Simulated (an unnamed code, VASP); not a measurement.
# Pt (Pt(111) film of 2 layers): VASP beside the unnamed code, part 2 of 2

Aim: how closely do two programs agree when they are given the same cell, functional and k mesh? The cell is taken from a series of runs on this material, whose earlier steps may have relaxed, scaled, displaced or heated it; both programs get it as it stands.

VASP 6.6.1 and the unnamed code.

So far: Starting point; the unnamed code: zone-centre phonons, LDA.

## 3. VASP: zone-centre phonons, LDA

Level of this step: LDA; plane waves and PAW (Pt) (VASP).

The same cell, functional (in two slightly different forms), mesh and smearing now go to VASP, with its own data sets.

Lines of VASP's logs that name or quote its potential files are left out.

INCAR

```
SYSTEM = Pt
PREC = Accurate
ENCUT = 500
EDIFF = 1E-08
NELM = 120
ISMEAR = 1
SIGMA = 0.2
LREAL = .FALSE.
ALGO = Normal
GGA = PW92
NBANDS = 16
LASPH = .TRUE.
LORBIT = 11
LWAVE = .FALSE.
LCHARG = .FALSE.
ISIF = 2
IBRION = 8
GGA_COMPAT = .FALSE.
NELMDL = -8
KPAR = 2
```

POSCAR

```
Pt
1.0
    2.6397849643      0.0000000000      0.0000000000
   -1.3198924822      2.2861208396      0.0000000000
    0.0000000000      0.0000000000     28.3264248055
Pt
2
Direct
    0.9999999999      1.0000000000      0.1927878955
    0.3333333333      0.6666666666      0.2754395667
```

KPOINTS

```
Automatic mesh
0
Gamma
8 8 1
0 0 0
```

Potentials, in the order of the species: Pt (LDA family, release 64).

The run is started by

```console
$ mpirun -np 2 vasp_std
```

Numbers of over 12 decimals in the logs are rounded to 6 here.

The program printed:

```text
[banner, memory and clock lines left out]
running    2 mpi-ranks, on    1 nodes
 distrk:  each k-point on    1 cores,    2 groups
 distr:  one band on    1 cores,    1 groups

 POSCAR found type information on POSCAR Pt
 POSCAR found :  1 types and       2 ions
|                                                                             |
|               ----> ADVICE to this user running VASP <----                  |
|                                                                             |
|     You enforced a specific xc type in the INCAR file but a different       |
|     [... a line on the potential file left out ...]
|     I HOPE YOU KNOW WHAT YOU ARE DOING!                                     |
|                                                                             |

 LDA part: xc-table for (Slater(with rela. corr.)+PW92), standard interpolation
 POSCAR, INCAR and KPOINTS ok, starting setup
 FFT: planning ... GRIDC
 FFT: planning ... GRID_SOFT
 FFT: planning ... GRID
 WAVECAR not read
 entering main loop
       N       E                     dE             d eps       ncg     rms          rms(c)
DAV:   1     0.131253033811E+03    0.13125E+03   -0.73237E+03   320   0.923E+02
DAV:   2    -0.851755842895E+01   -0.13977E+03   -0.12898E+03   472   0.184E+02
DAV:   3    -0.143321488577E+02   -0.58146E+01   -0.56527E+01   384   0.451E+01
DAV:   4    -0.143916199866E+02   -0.59471E-01   -0.59440E-01   400   0.502E+00
DAV:   5    -0.143934287735E+02   -0.18088E-02   -0.18088E-02   464   0.732E-01
DAV:   6    -0.143934687584E+02   -0.39985E-04   -0.39985E-04   480   0.985E-02
DAV:   7    -0.143934697062E+02   -0.94790E-06   -0.94791E-06   464   0.102E-02
DAV:   8    -0.143934697478E+02   -0.41593E-07   -0.41516E-07   392   0.189E-03    0.172E+01
DAV:   9    -0.136117995835E+02    0.78167E+00   -0.20536E+00   448   0.107E+01    0.953E+00
DAV:  10    -0.135351781077E+02    0.76621E-01   -0.23752E-01   336   0.320E+00    0.204E+00
DAV:  11    -0.135268954141E+02    0.82827E-02   -0.23509E-02   440   0.934E-01    0.255E-01
DAV:  12    -0.135264776775E+02    0.41774E-03   -0.25482E-03   400   0.346E-01    0.560E-02
DAV:  13    -0.135264875369E+02   -0.98594E-05   -0.12049E-04   424   0.644E-02    0.237E-02
DAV:  14    -0.135264897325E+02   -0.21956E-05   -0.92270E-06   424   0.176E-02    0.550E-03
[...]
DAV:  20    -0.135265149504E+02   -0.23368E-05   -0.95178E-08   368   0.771E-04    0.276E-04
DAV:  21    -0.135265156162E+02   -0.66576E-06   -0.18674E-08   328   0.331E-04    0.100E-04
DAV:  22    -0.135265162163E+02   -0.60011E-06   -0.11726E-08   320   0.297E-04    0.540E-05
DAV:  23    -0.135265164402E+02   -0.22389E-06   -0.51208E-09   336   0.187E-04    0.489E-05
DAV:  24    -0.135265165635E+02   -0.12336E-06   -0.13313E-09   312   0.910E-05    0.196E-05
DAV:  25    -0.135265166265E+02   -0.62985E-07   -0.74839E-10   280   0.674E-05    0.117E-05
DAV:  26    -0.135265166455E+02   -0.19040E-07   -0.15988E-10   328   0.395E-05    0.241E-06
DAV:  27    -0.135265166500E+02   -0.44488E-08   -0.10781E-11   272   0.173E-05
   1 F= -.13526517E+02 E0= -.13524037E+02  d E =-.744018E-02
 Linear response reoptimize wavefunctions to high precision
DAV:   1    -0.135265166515E+02   -0.15480E-08    0.27392E-12   304   0.121E-05
DAV:   2    -0.135265166516E+02   -0.61846E-10    0.55083E-12   312   0.311E-06
 Linear response DOF=           2
 Linear response progress:
  Degree of freedom:   1/  2
       N       E                     dE             d eps       ncg     rms          rms(c)
RMM:   1    -0.223651748754E+00   -0.22365E+00   -0.22226E-01  1837   0.336E+00
RMM:   2    -0.222242494916E+00    0.14093E-02   -0.35465E-03  1661   0.421E-01    0.114E-01
RMM:   3    -0.221489062685E+00    0.75343E-03   -0.25632E-04  1726   0.111E-01    0.621E-02
RMM:   4    -0.220926056752E+00    0.56301E-03   -0.45692E-04  1783   0.123E-01    0.144E-02
RMM:   5    -0.220912128567E+00    0.13928E-04   -0.92716E-06  1847   0.240E-02    0.112E-02
RMM:   6    -0.220892383743E+00    0.19745E-04   -0.28777E-06  1895   0.978E-03    0.251E-02
RMM:   7    -0.220839145589E+00    0.53238E-04   -0.26896E-06  1888   0.905E-03    0.549E-04
RMM:   8    -0.220838068136E+00    0.10775E-05   -0.10180E-07  1896   0.138E-03    0.415E-04
RMM:   9    -0.220837684682E+00    0.38345E-06   -0.33585E-08  1929   0.311E-04    0.353E-04
RMM:  10    -0.220837326287E+00    0.35839E-06    0.47348E-08  1905   0.135E-04    0.568E-05
RMM:  11    -0.220837278484E+00    0.47803E-07    0.37338E-08  1946   0.389E-05    0.559E-06
RMM:  12    -0.220837260732E+00    0.17752E-07    0.21198E-08  1963   0.145E-05    0.426E-06
RMM:  13    -0.220837259424E+00    0.13078E-08    0.48260E-09  1904   0.856E-06    0.169E-06
 first order change of Fermi-energy   0.45967E-03
 force on displaced ion       1 direction 1 :  -0.264   0.001   0.000
 Linear response progress:
  Degree of freedom:   2/  2
       N       E                     dE             d eps       ncg     rms          rms(c)
RMM:   1    -0.341809906387E+00   -0.34181E+00   -0.25468E-01   545   0.357E+00
RMM:   2    -0.339469661102E+00    0.23402E-02   -0.47434E-03   490   0.482E-01    0.339E-01
RMM:   3    -0.339405654801E+00    0.64006E-04   -0.69436E-04   520   0.168E-01    0.254E-01
RMM:   4    -0.341862619042E+00   -0.24570E-02   -0.15832E-03   578   0.230E-01    0.614E-01
RMM:   5    -0.339885870967E+00    0.19767E-02   -0.10567E-03   577   0.186E-01    0.748E-02
RMM:   6    -0.339780393263E+00    0.10548E-03   -0.49765E-05   547   0.445E-02    0.351E-02
RMM:   7    -0.339711913931E+00    0.68479E-04   -0.47557E-06   562   0.143E-02    0.307E-03
RMM:   8    -0.339685830698E+00    0.26083E-04   -0.22084E-07   552   0.305E-03    0.669E-04
RMM:   9    -0.339681074864E+00    0.47558E-05   -0.20889E-08   558   0.804E-04    0.216E-04
RMM:  10    -0.339680970288E+00    0.10458E-06   -0.29431E-09   562   0.271E-04    0.216E-04
RMM:  11    -0.339681116702E+00   -0.14641E-06   -0.25235E-09   565   0.157E-04    0.474E-05
RMM:  12    -0.339681702444E+00   -0.58574E-06   -0.28590E-09   579   0.925E-05    0.363E-05
RMM:  13    -0.339682397741E+00   -0.69530E-06    0.32551E-09   588   0.113E-04    0.231E-05
RMM:  14    -0.339682620668E+00   -0.22293E-06   -0.26520E-08   595   0.622E-05    0.157E-05
RMM:  15    -0.339682591923E+00    0.28745E-07    0.13085E-09   591   0.269E-05    0.494E-06
RMM:  16    -0.339682607897E+00   -0.15974E-07    0.18313E-08   584   0.273E-05    0.333E-06
RMM:  17    -0.339682620806E+00   -0.12909E-07   -0.36257E-09   586   0.252E-05    0.325E-06
RMM:  18    -0.339682620705E+00    0.10108E-09   -0.46067E-10   538   0.141E-05    0.182E-06
 first order change of Fermi-energy   0.74251E+00
 force on displaced ion       1 direction 3 :  -0.000   0.000  -6.883
 Linear response finished
```

OUTCAR, selected parts (step 3):

```text
ion  position               nearest neighbor table
   1  1.000  0.000  0.193-   2 2.79   2 2.79   2 2.79
   2  0.333  0.667  0.275-   1 2.79   1 2.79   1 2.79

  LATTYP: Found a hexagonal cell.
 ALAT       =     2.6397849643
 C/A-ratio  =    10.7305804028

 Subroutine GETGRP returns: Found 12 space group operations
 (whereof  6 operations were pure point group operations)

The static configuration has the point symmetry C_3v.
 The point group associated with its full space group is D_3d.

 Found     10 irreducible k-points:

   k-points           NKPTS =     10   k-points in BZ     NKDIM =     10   number of bands    NBANDS=     16

   dimension x,y,z NGX =    20 NGY =   20 NGZ =  210
   dimension x,y,z NGXF=    40 NGYF=   40 NGZF=  420

   ENCUT  =  500.0 eV  36.75 Ry    6.06 a.u.   4.81  4.81 51.65*2*pi/ulx,y,z

   NELECT =      20.0000    total number of electrons

 k-points in reciprocal lattice and weights: Automatic mesh
   0.00000000  0.00000000  0.00000000       0.016
   0.12500000  0.00000000  0.00000000       0.094
   0.25000000  0.00000000  0.00000000       0.094
   0.37500000  0.00000000  0.00000000       0.094
   0.50000000  0.00000000  0.00000000       0.047
   0.12500000  0.12500000  0.00000000       0.094
   0.25000000  0.12500000  0.00000000       0.188
   0.37500000  0.12500000  0.00000000       0.188
   0.25000000  0.25000000  0.00000000       0.094
   0.37500000  0.25000000  0.00000000       0.094

 average (electrostatic) potential at core
       1 -76.8528       2 -76.8528

  Total        0.0765813      0.0765813      0.2502344     -0.0000000     -0.0000000     -0.0000000
  in kB        0.7177512      0.7177512      2.3452985     -0.0000000     -0.0000000     -0.0000000
  external PRESSURE =       1.2602670 kB  Pullay stress =       0.0000000 kB

  energy-cutoff  :      500.00
  volume of cell :      170.95
      direct lattice vectors                 reciprocal lattice vectors
     2.639784964  0.000000000  0.000000000     0.378818735  0.218711098  0.000000000
    -1.319892482  2.286120840  0.000000000     0.000000000  0.437422197  0.000000000
     0.000000000  0.000000000 28.326424806     0.000000000  0.000000000  0.035302726

 POSITION                                       TOTAL-FORCE (eV/Angst)
 -----------------------------------------------------------------------------------
      2.63978      0.00000      5.46099        -0.000000      0.000000     -0.117077
     -0.00000      1.52408      7.80222         0.000000     -0.000000      0.117077
 -----------------------------------------------------------------------------------
    total drift:                               -0.000000      0.000000     -0.000006

 Eigenvectors and eigenvalues of the dynamical matrix
 ----------------------------------------------------

   1 f  =    4.152980 THz    26.093944 2PiTHz  138.528509 cm-1    17.175338 meV
             X         Y         Z           dx          dy          dz
      2.639785  0.000000  5.460992    -0.000000    0.000000   -0.707107
     -0.000000  1.524081  7.802218     0.000000    0.000000    0.707107

   2 f  =    0.813671 THz     5.112444 2PiTHz   27.141133 cm-1     3.365070 meV
             X         Y         Z           dx          dy          dz
      2.639785  0.000000  5.460992     0.555273   -0.437803   -0.000000
     -0.000000  1.524081  7.802218    -0.555273    0.437803    0.000000

   3 f  =    0.813671 THz     5.112444 2PiTHz   27.141133 cm-1     3.365070 meV
             X         Y         Z           dx          dy          dz
      2.639785  0.000000  5.460992     0.437803    0.555273   -0.000000
     -0.000000  1.524081  7.802218    -0.437803   -0.555273    0.000000

   4 f  =    0.000000 THz     0.000000 2PiTHz    0.000000 cm-1     0.000000 meV
             X         Y         Z           dx          dy          dz
      2.639785  0.000000  5.460992    -0.000056    0.707107   -0.000000
     -0.000000  1.524081  7.802218    -0.000056    0.707107    0.000000

   5 f  =    0.000000 THz     0.000000 2PiTHz    0.000000 cm-1     0.000000 meV
             X         Y         Z           dx          dy          dz
      2.639785  0.000000  5.460992     0.000000    0.000000    0.707107
     -0.000000  1.524081  7.802218    -0.000000    0.000000    0.707107

   6 f/i=    0.000000 THz     0.000000 2PiTHz    0.000000 cm-1     0.000000 meV
             X         Y         Z           dx          dy          dz
      2.639785  0.000000  5.460992     0.707107    0.000056    0.000000
     -0.000000  1.524081  7.802218     0.707107    0.000056    0.000000

 ELASTIC MODULI CONTR FROM IONIC RELAXATION (kBar)
 Direction    XX          YY          ZZ          XY          YZ          ZX
 --------------------------------------------------------------------------------
 XX        -105.4299    -96.3050   -187.8073      0.0000      0.6829     -0.0000
 YY         -96.3050   -105.4299   -187.8073      0.0000     -0.6829      0.0000
 ZZ        -187.8073   -187.8073   -349.6823      0.0000      0.0000     -0.0000
 XY           0.0000      0.0000      0.0000     -4.5624      0.0000     24.0051
 YZ           0.6829     -0.6829      0.0000      0.0000     -0.1022      0.0000
 ZX          -0.0000      0.0000     -0.0000     24.0051      0.0000   -126.3022
 --------------------------------------------------------------------------------
```

## 4. Comparison

Known differences besides the potentials themselves: the unnamed code cuts the interaction across the vacuum, VASP repeats the sheet without a dipole correction; VASP's run holds the zone centre alone; the data sets hold 36 valence electrons in the unnamed code (on its default PAW (the set named soft_2) files) and 20 in VASP; the cutoff is 420 eV in the unnamed code and 500 eV in VASP; VASP's log shows a relativistic correction to its local exchange, the unnamed code's none. Total energies have different zeros and are not compared.

Both answers:

| quantity | unnamed code | VASP | difference |
| --- | --- | --- | --- |
| optical mode 1 to 2 (cm⁻¹) | 26.5 | 27.1 | -0.7 |
| optical mode 3 (cm⁻¹) | 137.6 | 138.5 | -0.71 % |

Modes are paired by rising frequency, not by their patterns, so a pair may set unlike modes beside each other; they are those without the splitting of longitudinal modes. Where the cell holds vacuum, a pressure given here is an average over it and none of the material.

## 5. Summary of results

```yaml
r_m_s_difference_of_the_optical_zone_centre_modes_each_program_s_sorted_by_frequency_zone_centre_phonons_lda: 0.78 cm⁻¹
difference_in_optical_mode_3_zone_centre_phonons_lda: -0.7 %
```

In words: The r.m.s. difference of the optical zone-centre modes, each program's sorted by frequency is 0.78 cm⁻¹ (zone-centre phonons, LDA). The data sets hold unlike numbers of valence electrons (36 in the unnamed code and 20 in VASP), so part of the differences may come from the potentials. Among the rows given in per cent, the largest difference of the zone-centre phonons, LDA pair is in optical mode 3, -0.7 %. Such differences can come from data sets, numerical settings and the points named under the comparisons, not from the functional's error against experiment.

[Lines on the potential files, build, host, timing and source positions are cut from VASP's logs without a mark.]

[Logs are printed without paths, hosts, clocks, repeated set-up lines and the standing remarks that a program may print on its own settings, such as how far it seeks lower states.]

[Hosts, paths, dates, database ids (printed as entryN), source tags and the programs' standing remarks are cut or masked in the printed files.]

[VASP runs that did not converge can be left out without a line of their own.]
